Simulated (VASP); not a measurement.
Here is the system:

```xyz
3
Lattice="0.0000 2.5955 2.5955 2.5955 0.0000 2.5955 2.5955 2.5955 0.0000" Properties=species:S:1:pos:R:3 pbc="T T T"
Zr    -0.0130    -0.0070     0.0149
O      1.2765     1.3080     1.2822
O      3.9274     3.8900     3.8939
```

All values below come from PBE GGA, VASP's PBE PAW potentials (set 64) (plane waves; VASP). Run with 400 eV cut-off, 11×11×11 Γ-centred mesh, Gaussian smearing of 0.020 eV, potentials Zr_sv O.

At this cut-off the stress carries a Pulay error, which pulls relaxed volumes low.

**Question.** The ions are relaxed. Give the cell that the relaxation ends in.

**Answer.** 
```xyz
3
Lattice="0.0000 2.5955 2.5955 2.5955 0.0000 2.5955 2.5955 2.5955 0.0000" Properties=species:S:1:pos:R:3 pbc="T T T"
Zr     0.0000     2.5955     2.5955
O      1.2977     1.2977     1.2977
O      3.8932     3.8932     3.8932
```
Space group Fm-3m (225), at a tolerance of 0.03 Å.

**Question.** How much energy does the relaxation gain?

**Answer.** The energy (σ→0) changes by -4.9 meV/atom, in 8 ionic steps.

```json
[
 {"step": "1", "E(σ→0) (eV)": "-28.5497", "max force (eV/Å)": "0.475", "pressure (GPa)": "-14.61", "volume (Å³)": "34.97"},
 {"step": "2", "E(σ→0) (eV)": "-28.5628", "max force (eV/Å)": "0.129", "pressure (GPa)": "-14.77", "volume (Å³)": "34.97"},
 {"step": "3", "E(σ→0) (eV)": "-28.5638", "max force (eV/Å)": "0.059", "pressure (GPa)": "-14.77", "volume (Å³)": "34.97"},
 {"step": "4", "E(σ→0) (eV)": "-28.5640", "max force (eV/Å)": "0.046", "pressure (GPa)": "-14.78", "volume (Å³)": "34.97"},
 {"step": "5", "E(σ→0) (eV)": "-28.5644", "max force (eV/Å)": "0.023", "pressure (GPa)": "-14.81", "volume (Å³)": "34.97"},
 {"step": "6", "E(σ→0) (eV)": "-28.5645", "max force (eV/Å)": "0.023", "pressure (GPa)": "-14.81", "volume (Å³)": "34.97"},
 {"step": "7", "E(σ→0) (eV)": "-28.5645", "max force (eV/Å)": "0.011", "pressure (GPa)": "-14.82", "volume (Å³)": "34.97"},
 {"step": "8", "E(σ→0) (eV)": "-28.5645", "max force (eV/Å)": "0.000", "pressure (GPa)": "-14.81", "volume (Å³)": "34.97"}
]
```

The structure comes from a computed database's ZrO2 entry; how it stands against other phases isn't given here. In the starting cell atoms are displaced from their ideal sites. This run relaxes the ions in a fixed cell, which is stretched: at the negative pressure shown, it would shrink if it were free to. The three-atom cell is also too small for the distortion that turns cubic zirconia tetragonal, so ending in Fm-3m doesn't show that the cubic phase is stable. The run is one of a series of settings (EDIFFG = -0.005, IBRION = 2, NSW = 50 against the base run), some of them coarse on purpose.
